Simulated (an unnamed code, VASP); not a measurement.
# Cross-check of GaAs between VASP and the unnamed code, part 2 of 2

Wanted: the spread between two codes on one cell, functional and k mesh. The cell is taken from a series of runs on this material, whose earlier steps may have relaxed, scaled, displaced or heated it; both programs get it as it stands.

VASP 6.6.1 and the unnamed code.

So far: Starting point; the unnamed code: zone-centre phonons, PBEsol, pair 1; VASP: zone-centre phonons, PBEsol, pair 1.

## (3) VASP: zone-centre phonons, PBEsol, pair 1 (continued)

Level of this step: PBEsol; plane waves and PAW (Ga_d, As) (VASP).

Numbers of over 12 decimals in the logs are rounded to 6 here.

Parts of OUTCAR (step 3):

```text
ion  position               nearest neighbor table
   1  0.334  0.669  0.413-   2 2.35   2 2.35   2 2.36
   2  0.666  0.331  0.390-   1 2.35   1 2.35   1 2.36

  LATTYP: Found a base centered orthorhombic cell.
 ALAT       =     3.9110916723
 B/A-ratio  =     1.7673987832
 C/A-ratio  =     6.3665089152

 Subroutine GETGRP returns: Found  2 space group operations
 (whereof  2 operations were pure point group operations)

The static configuration has the point symmetry C_1h.

 Found     25 irreducible k-points:

   k-points           NKPTS =     25   k-points in BZ     NKDIM =     25   number of bands    NBANDS=     15

   dimension x,y,z NGX =    30 NGY =   30 NGZ =  192
   dimension x,y,z NGXF=    60 NGYF=   60 NGZF=  384

   ENCUT  =  500.0 eV  36.75 Ry    6.06 a.u.   7.13  7.24 45.40*2*pi/ulx,y,z

   NELECT =      18.0000    total number of electrons

 k-points in reciprocal lattice and weights: Automatic mesh
   0.00000000  0.00000000  0.00000000       0.012
   0.11111111  0.00000000  0.00000000       0.049
   0.22222222  0.00000000  0.00000000       0.049
   0.33333333  0.00000000  0.00000000       0.049
   0.44444444  0.00000000  0.00000000       0.049
   0.00000000  0.11111111  0.00000000       0.025
   0.11111111  0.11111111  0.00000000       0.049
   0.22222222  0.11111111  0.00000000       0.049
   0.33333333  0.11111111  0.00000000       0.049
[...]
0.00000000  0.44444444  0.00000000       0.025
   0.11111111  0.44444444  0.00000000       0.025

 average (electrostatic) potential at core
       1 -73.7124       2 -57.4252

  Total        0.9916272      0.3692872      0.0015555     -0.0000000     -0.0006066      0.0000000
  in kB        4.7201860      1.7578222      0.0074045     -0.0000000     -0.0028874      0.0000000
  external PRESSURE =       2.1618042 kB  Pullay stress =       0.0000000 kB

  energy-cutoff  :      500.00
  volume of cell :      336.59
      direct lattice vectors                 reciprocal lattice vectors
     3.911091672  0.000000000  0.000000000     0.255683089  0.144666326  0.000000000
    -1.955545836  3.456229331  0.000000000     0.000000000  0.289332652  0.000000000
     0.000000000  0.000000000 24.900000000     0.000000000  0.000000000  0.040160643

 POSITION                                       TOTAL-FORCE (eV/Angst)
 -----------------------------------------------------------------------------------
     -0.00000      2.31213     10.29230         0.000000     -0.000363      0.010563
      1.95555      1.14410      9.70770        -0.000000      0.000363     -0.010563
 -----------------------------------------------------------------------------------
    total drift:                                0.000003     -0.000038     -0.000485

 Eigenvectors and eigenvalues of the dynamical matrix
 ----------------------------------------------------

   1 f  =    9.103720 THz    57.200359 2PiTHz  303.667409 cm-1    37.649943 meV
             X         Y         Z           dx          dy          dz
     -0.000000  2.312131 10.292299    -0.720367    0.000000    0.000000
      1.955546  1.144098  9.707701     0.693593   -0.000000   -0.000000

   2 f  =    9.051199 THz    56.870359 2PiTHz  301.915493 cm-1    37.432734 meV
             X         Y         Z           dx          dy          dz
     -0.000000  2.312131 10.292299     0.000000    0.719767    0.005868
      1.955546  1.144098  9.707701    -0.000000   -0.694168   -0.005568

   3 f  =    4.333386 THz    27.227466 2PiTHz  144.546189 cm-1    17.921435 meV
             X         Y         Z           dx          dy          dz
     -0.000000  2.312131 10.292299     0.000000    0.005799   -0.720931
      1.955546  1.144098  9.707701    -0.000000   -0.005640    0.692960

   4 f/i=    0.001138 THz     0.007152 2PiTHz    0.037969 cm-1     0.004708 meV
             X         Y         Z           dx          dy          dz
     -0.000000  2.312131 10.292299    -0.000000    0.693877   -0.020901
      1.955546  1.144098  9.707701    -0.000000    0.719463   -0.021696

   5 f/i=    0.007849 THz     0.049315 2PiTHz    0.261808 cm-1     0.032460 meV
             X         Y         Z           dx          dy          dz
     -0.000000  2.312131 10.292299    -0.000000   -0.020876   -0.692667
      1.955546  1.144098  9.707701    -0.000000   -0.021721   -0.720628

   6 f/i=    0.008717 THz     0.054773 2PiTHz    0.290783 cm-1     0.036052 meV
             X         Y         Z           dx          dy          dz
     -0.000000  2.312131 10.292299     0.693593    0.000000   -0.000000
      1.955546  1.144098  9.707701     0.720367    0.000000   -0.000000

 ELASTIC MODULI CONTR FROM IONIC RELAXATION (kBar)
 Direction    XX          YY          ZZ          XY          YZ          ZX
 --------------------------------------------------------------------------------
 XX         -59.6576      8.8890    -11.0474      0.0000    -23.0439      0.0000
 YY           8.8890    -51.9544    -10.2141      0.0000     20.8897     -0.0000
 ZZ         -11.0474    -10.2141     -4.8240      0.0000     -0.1782      0.0000
 XY           0.0000      0.0000      0.0000    -34.2716     -0.0000    -26.4920
 YZ         -23.0439     20.8897     -0.1782     -0.0000    -14.9197      0.0000
 ZX           0.0000     -0.0000      0.0000    -26.4920      0.0000    -20.4783
 --------------------------------------------------------------------------------
```

## (4) Differences

Known differences besides the potentials themselves: fixed occupations in the unnamed code, narrow Gaussian smearing in VASP; the unnamed code cuts the interaction across the vacuum, VASP repeats the sheet without a dipole correction; the data sets hold 28 valence electrons in the unnamed code (on its PAW soft_1 files) and 18 in VASP; the cutoff is 420 eV in the unnamed code and 500 eV in VASP; the unnamed code makes its cores anew for this functional, VASP keeps those of its PBE data sets. Total energies have different zeros and are not compared.

Compared:

```tsv
quantity	unnamed code	VASP	difference
optical mode 1 (cm⁻¹)	145.1	144.5	+0.40 %
optical mode 2 (cm⁻¹)	301.0	301.9	-0.29 %
optical mode 3 (cm⁻¹)	302.5	303.7	-0.37 %
```

Modes are paired by rising frequency, not by their patterns, so a pair may set unlike modes beside each other; they are those without the splitting of longitudinal modes. Where the cell holds vacuum, a pressure given here is an average over it and none of the material.

## (5) VASP: zone-centre phonons, PBEsol, pair 2

Second derivatives magnify differences that forces hide, and they need a tight electronic threshold.

INCAR

```
SYSTEM = GaAs
PREC = Accurate
ENCUT = 500
EDIFF = 1E-08
NELM = 120
ISMEAR = 0
SIGMA = 0.01
LREAL = .FALSE.
ALGO = Normal
GGA = PS
NBANDS = 15
LORBIT = 11
LWAVE = .FALSE.
LCHARG = .FALSE.
ISIF = 2
IBRION = 8
LASPH = .TRUE.
GGA_COMPAT = .FALSE.
EFERMI = MIDGAP
NELMDL = -8
KPAR = 2
```

POSCAR

```
GaAs
1.0
    3.9909098697      0.0000000000      0.0000000000
   -1.9954549348      3.3871047447      0.0000000000
    0.0000000000      0.0000000000     24.9000000000
Ga As
1 1
Direct
    0.3321333096      0.6642666192      0.4133443950
    0.6678666904      0.3357333808      0.3898684564
```

KPOINTS

```
Automatic mesh
0
Gamma
9 9 1
0 0 0
```

PAW data sets: Ga_d and As (PBE family, release 64).

Command:

```bash
$ mpirun -np 2 vasp_std
```

Output:

```text
[banner, memory and clock lines left out]
running    2 mpi-ranks, on    1 nodes
[...]
[... a notice as in an earlier step ...]

 LDA part: xc-table for (Slater+PW92), standard interpolation
 POSCAR, INCAR and KPOINTS ok, starting setup
[...]
entering main loop
       N       E                     dE             d eps       ncg     rms          rms(c)
DAV:   1     0.768387555926E+02    0.76839E+02   -0.69882E+03   902   0.839E+02
DAV:   2    -0.735653928737E+00   -0.77574E+02   -0.74332E+02   941   0.173E+02
DAV:   3    -0.818170202601E+01   -0.74460E+01   -0.74039E+01   975   0.554E+01
DAV:   4    -0.848496499339E+01   -0.30326E+00   -0.30305E+00  1112   0.125E+01
[...]
DAV:  27    -0.810749622609E+01   -0.30773E-07   -0.17420E-10   767   0.180E-04    0.132E-05
DAV:  28    -0.810749624637E+01   -0.20279E-07   -0.38428E-11   697   0.787E-05    0.474E-06
DAV:  29    -0.810749624874E+01   -0.23720E-08    0.27583E-10   753   0.384E-05
   1 F= -.81074962E+01 E0= -.81074962E+01  d E =0.000000E+00
[...]
RMM:  10    -0.437420941363E-01   -0.28354E-07   -0.16216E-08  1590   0.222E-04    0.112E-05
RMM:  11    -0.437421746713E-01   -0.80535E-07    0.37428E-10  1625   0.948E-05    0.460E-06
RMM:  12    -0.437421693113E-01    0.53601E-08   -0.18494E-09  1537   0.437E-05    0.294E-06
 first order change of Fermi-energy   0.15840E+01
 force on displaced ion       2 direction 2 :  -0.000 -12.234   0.074
 Linear response progress:
  Degree of freedom:   6/  6
       N       E                     dE             d eps       ncg     rms          rms(c)
RMM:   1    -0.635114076009E-01   -0.63511E-01    0.69723E-02  1558   0.116E+00
RMM:   2    -0.636880367760E-01   -0.17663E-03   -0.20138E-03  1326   0.285E-01    0.467E-02
RMM:   3    -0.636979062248E-01   -0.98694E-05   -0.25280E-04  1576   0.107E-01    0.249E-02
RMM:   4    -0.636985247184E-01   -0.61849E-06   -0.36470E-05  1589   0.470E-02    0.914E-03
[...]
RMM:  15    -0.636879053704E-01   -0.35634E-07    0.37852E-08  1437   0.684E-05    0.741E-06
RMM:  16    -0.636879760187E-01   -0.70648E-07    0.47115E-08  1488   0.531E-05    0.392E-06
RMM:  17    -0.636879729741E-01    0.30445E-08    0.18597E-08  1506   0.248E-05    0.226E-06
 first order change of Fermi-energy  -0.22047E+01
 force on displaced ion       2 direction 3 :   0.000   0.077  -2.768
 Linear response finished
```

Parts of OUTCAR (step 5):

```text
  Total        0.3801593      0.9801693      0.0017384      0.0000000      0.0003237      0.0000000
  in kB        1.8095737      4.6656461      0.0082749      0.0000000      0.0015408      0.0000000
  external PRESSURE =       2.1611649 kB  Pullay stress =       0.0000000 kB

 POSITION                                       TOTAL-FORCE (eV/Angst)
 -----------------------------------------------------------------------------------
      0.00000      2.24994     10.29228         0.000000      0.000554      0.010603
      1.99545      1.13716      9.70772        -0.000000     -0.000554     -0.010603
 -----------------------------------------------------------------------------------
    total drift:                               -0.000001      0.000537     -0.000540

[... 1 part as in an earlier step ...]

[... 1 further part left out ...]
```

## (6) the unnamed code: zone-centre phonons, PBEsol, pair 2

The same cell, functional and mesh now go to the unnamed code, which takes its cutoff from its data sets.

The cell is taken from a series of runs on this material, whose earlier steps may have relaxed, scaled, displaced or heated it; both programs get it as it stands.

input.yaml

```yaml
crystal:
  lattice:
    - [3.9909098697, 0.0, 0.0]
    - [-1.9954549348, 3.3871047447, 0.0]
    - [0.0, 0.0, 24.9]
  atoms:
    - { symbol: Ga, position: [0.3321333096, 0.6642666192, 0.413344395] }
    - { symbol: As, position: [0.6678666904, 0.3357333808, 0.3898684564] }
  periodic: [true, true, false]
kpoints:
  mp_grid: { grid: [9, 9, 1] }
hamiltonian:
  xc: pbesol
  pseudopotentials: { kind: paw, paw: { folder: soft_1 }, xc_functional: pbe }
scf:
  occupations: { method: fixed }
output:
  eigenvalues: true
phonons:
  method: dfpt
```

Command:

```bash
$ dft run input.yaml --threads 4 --pin off --max-ram 16384MiB --backend cpu --events-out ev --progress --plain --runs-dir out
```

Output:

```text
[...]
Crystal: 2 atoms, lattice volume = 336.589 Å³
Basis set: ecut = 420 eV, 6631 PW (Γ), exchange–correlation on 54×54×360 points (8 copies of the dense FFT grid, shifted against one another)
Bands: 18, of which v1, the nominal top of the filled ones, is band 14 counted from 1 (13 counted from 0)
Symmetry: 2 space group operations
k-points: 25 of 81 (time reversal used)
[...]
k-point 2: bands = [... 10 lower, -16.0903, -8.6866, -6.8512, -6.1349, -2.5363, -1.6091 (-1.6091°), 0.1878, 0.4744]
  k-point 24: bands = [... 10 lower, -15.3195, -10.5029, -7.6443, -6.0614, -2.6477, 0.1341 (0.1341°), 0.3605, 1.2854]
  ° read free of the cell's end (the report's vacuum.weakly_bound_levels)
[...]
ASR residual: 1.325e-4 → 0.000e0 eV/Å²; symmetrization residual: 1.964e-5 eV/Å²
  ASR residual per site (eV/Å²): 1.13e-4 1.33e-4
  Γ frequencies (cm⁻¹): 0.00 0.00 0.00 145.12 300.89 302.69
[...]
[key lines of the parts left out:]
SCF converged after 11 iterations
Free energy (F): -8555.884852 eV
Fermi energy:    -5.162607 eV
```

The job ended after 29 s (4 threads of Arm Neoverse V1, shared host; peak memory 1 GiB).

## (7) Differences

What differs besides the data sets and the points named for the pairs above, as far as they apply: the data sets hold 28 valence electrons in the unnamed code (on its PAW soft_1 files) and 18 in VASP. Total energies have different zeros and are not compared.

Compared:

```tsv
quantity	unnamed code	VASP	difference
optical mode 1 (cm⁻¹)	145.1	144.5	+0.39 %
optical mode 2 (cm⁻¹)	300.9	301.6	-0.23 %
optical mode 3 (cm⁻¹)	302.7	303.6	-0.30 %
```

Modes are paired by rising frequency, not by their patterns, so a pair may set unlike modes beside each other; they are those without the splitting of longitudinal modes. Where the cell holds vacuum, a pressure given here is an average over it and none of the material.

## (8) the unnamed code: zone-centre phonons, PBEsol, pair 3

Second derivatives magnify differences that forces hide, and they need a tight electronic threshold.

The cell is taken from a series of runs on this material, whose earlier steps may have relaxed, scaled, displaced or heated it; both programs get it as it stands.

input.yaml, the sections that differ from step 6:

```yaml
crystal:
  lattice:
    - [3.951000771, 0.0, 0.0]
    - [-1.9755003855, 3.4562293313, 0.0]
    - [0.0, 0.0, 24.9]
  atoms:
    - { symbol: Ga, position: [0.3339017924, 0.6678035848, 0.4130802607] }
    - { symbol: As, position: [0.6660982076, 0.3321964152, 0.3901325907] }
  periodic: [true, true, false]
# kpoints, hamiltonian, scf, output, phonons: as in step 6
```

Output:

```text
[...]
Crystal: 2 atoms, lattice volume = 340.024 Å³
Basis set: ecut = 420 eV, 6703 PW (Γ), exchange–correlation on 54×54×360 points (8 copies of the dense FFT grid, shifted against one another)
Bands: 18, of which v1, the nominal top of the filled ones, is band 14 counted from 1 (13 counted from 0)
Symmetry: 2 space group operations
k-points: 25 of 81 (time reversal used)
[...]
k-point 2: bands = [... 10 lower, -16.0944, -8.8144, -6.8632, -6.0152, -2.4559, -1.5905 (-1.5905°), 0.0914, 0.4252]
  k-point 24: bands = [... 10 lower, -15.2844, -10.5183, -7.6941, -6.0213, -2.6549, -0.1794 (-0.1794°), 0.2177, 1.1572]
  ° read free of the cell's end (the report's vacuum.weakly_bound_levels)
[...]
ASR residual: 6.644e-5 → 0.000e0 eV/Å²; symmetrization residual: 7.970e-6 eV/Å²
  ASR residual per site (eV/Å²): 6.64e-5 1.81e-5
  Γ frequencies (cm⁻¹): 0.00 0.00 0.00 142.25 297.37 298.33
[...]
[key lines of the parts left out:]
SCF converged after 11 iterations
Free energy (F): -8555.891963 eV
Fermi energy:    -5.255201 eV
```

Run time: 32 s. Hardware: 4 threads of Arm Neoverse V1, shared host; peak memory 1 GiB.

## (9) VASP: zone-centre phonons, PBEsol, pair 3

The same cell, functional and mesh now go to VASP, with its own data sets.

INCAR is that of step 5.

POSCAR

```
GaAs
1.0
    3.9510007710      0.0000000000      0.0000000000
   -1.9755003855      3.4562293313      0.0000000000
    0.0000000000      0.0000000000     24.9000000000
Ga As
1 1
Direct
    0.3339017924      0.6678035848      0.4130802607
    0.6660982076      0.3321964152      0.3901325907
```

KPOINTS is that of step 5.

Command:

```bash
$ mpirun -np 2 vasp_std
```

Output:

```text
[... set-up lines as in an earlier step ...]
 entering main loop
       N       E                     dE             d eps       ncg     rms          rms(c)
DAV:   1     0.788053954153E+02    0.78805E+02   -0.68715E+03   894   0.834E+02
DAV:   2    -0.532165141832E+00   -0.79338E+02   -0.76296E+02   956   0.172E+02
DAV:   3    -0.814990464356E+01   -0.76177E+01   -0.75753E+01   905   0.552E+01
DAV:   4    -0.848467475434E+01   -0.33477E+00   -0.33443E+00  1114   0.127E+01
[...]
DAV:  27    -0.811494001795E+01   -0.36805E-07   -0.38725E-10   767   0.186E-04    0.173E-05
DAV:  28    -0.811494003802E+01   -0.20067E-07    0.33812E-12   676   0.649E-05    0.573E-06
DAV:  29    -0.811494003969E+01   -0.16717E-08    0.28731E-10   774   0.557E-05
   1 F= -.81149400E+01 E0= -.81149400E+01  d E =0.000000E+00
 Linear response reoptimize wavefunctions to high precision
DAV:   1    -0.811494004192E+01   -0.22310E-08    0.31521E-10   704   0.252E-05
DAV:   2    -0.811494004191E+01    0.45475E-11    0.33003E-10   760   0.137E-05
 Linear response DOF=           6
 Linear response progress:
[...]
RMM:  10    -0.439407645851E-01   -0.43984E-07   -0.13883E-08  1603   0.230E-04    0.102E-05
RMM:  11    -0.439408607621E-01   -0.96177E-07   -0.20923E-10  1627   0.101E-04    0.415E-06
RMM:  12    -0.439408580595E-01    0.27027E-08   -0.21573E-09  1557   0.455E-05    0.158E-06
 first order change of Fermi-energy  -0.54928E-02
 force on displaced ion       2 direction 2 :  -0.000 -11.810  -0.037
 Linear response progress:
  Degree of freedom:   6/  6
       N       E                     dE             d eps       ncg     rms          rms(c)
RMM:   1    -0.632477558497E-01   -0.63248E-01    0.70951E-02  1563   0.115E+00
RMM:   2    -0.634470615312E-01   -0.19931E-03   -0.19303E-03  1340   0.275E-01    0.459E-02
RMM:   3    -0.634547012508E-01   -0.76397E-05   -0.24717E-04  1568   0.104E-01    0.245E-02
RMM:   4    -0.634563168717E-01   -0.16156E-05   -0.53778E-05  1585   0.466E-02    0.892E-03
[...]
RMM:  15    -0.634441731942E-01   -0.32585E-07   -0.86385E-10  1452   0.861E-05    0.707E-06
RMM:  16    -0.634442349817E-01   -0.61787E-07   -0.50647E-10  1490   0.580E-05    0.373E-06
RMM:  17    -0.634442280461E-01    0.69356E-08   -0.25702E-10  1644   0.232E-05    0.196E-06
 first order change of Fermi-energy  -0.10630E+01
 force on displaced ion       2 direction 3 :   0.000  -0.033  -2.653
 Linear response finished
```

From OUTCAR (step 9):

```text
  Total        0.5106348      0.2032825      0.0022128      0.0000000     -0.0003865      0.0000000
  in kB        2.4060904      0.9578589      0.0104264      0.0000000     -0.0018210      0.0000000
  external PRESSURE =       1.1247919 kB  Pullay stress =       0.0000000 kB

 POSITION                                       TOTAL-FORCE (eV/Angst)
 -----------------------------------------------------------------------------------
      0.00000      2.30808     10.28570        -0.000000     -0.000309      0.009953
      1.97550      1.14815      9.71430         0.000000      0.000309     -0.009953
 -----------------------------------------------------------------------------------
    total drift:                                0.000002      0.000117     -0.000389

[... 1 part as in an earlier step ...]

[... 1 further part left out ...]
```

## (10) Differences

What differs besides the data sets and the points named for the pairs above, as far as they apply: the data sets hold 28 valence electrons in the unnamed code (on its PAW soft_1 files) and 18 in VASP. Total energies have different zeros and are not compared.

Compared:

```tsv
quantity	unnamed code	VASP	difference
optical mode 1 (cm⁻¹)	142.2	141.6	+0.46 %
optical mode 2 (cm⁻¹)	297.4	298.0	-0.22 %
optical mode 3 (cm⁻¹)	298.3	299.1	-0.25 %
```

Modes are paired by rising frequency, not by their patterns, so a pair may set unlike modes beside each other; they are those without the splitting of longitudinal modes. Where the cell holds vacuum, a pressure given here is an average over it and none of the material.

## (11) Results

```
r.m.s. difference of the optical zone-centre modes, each program's sorted by frequency (zone-centre phonons, PBEsol, pair 1) : 0.89 cm⁻¹
r.m.s. difference of the optical zone-centre modes, each program's sorted by frequency (zone-centre phonons, PBEsol, pair 2) : 0.74 cm⁻¹
r.m.s. difference of the optical zone-centre modes, each program's sorted by frequency (zone-centre phonons, PBEsol, pair 3) : 0.69 cm⁻¹
```

What this shows: The r.m.s. difference of the optical zone-centre modes, each program's sorted by frequency is 0.89 cm⁻¹ (zone-centre phonons, PBEsol, pair 1). The data sets hold unlike numbers of valence electrons (28 in the unnamed code and 18 in VASP), so part of the differences may come from the potentials. 2 further pairs of this series are not shown here. How closely two codes agree says nothing of how well the functional describes the real material.

[Lines on the potential files, build, host, timing and source positions are cut from VASP's logs without a mark.]

[Logs are printed without paths, hosts, clocks, repeated set-up lines and the standing remarks that a program may print on its own settings, such as how far it seeks lower states.]

[Hosts, paths, dates, database ids (printed as entryN), source tags and the programs' standing remarks are cut or masked in the printed files.]

[VASP runs that did not converge can be left out without a line of their own.]
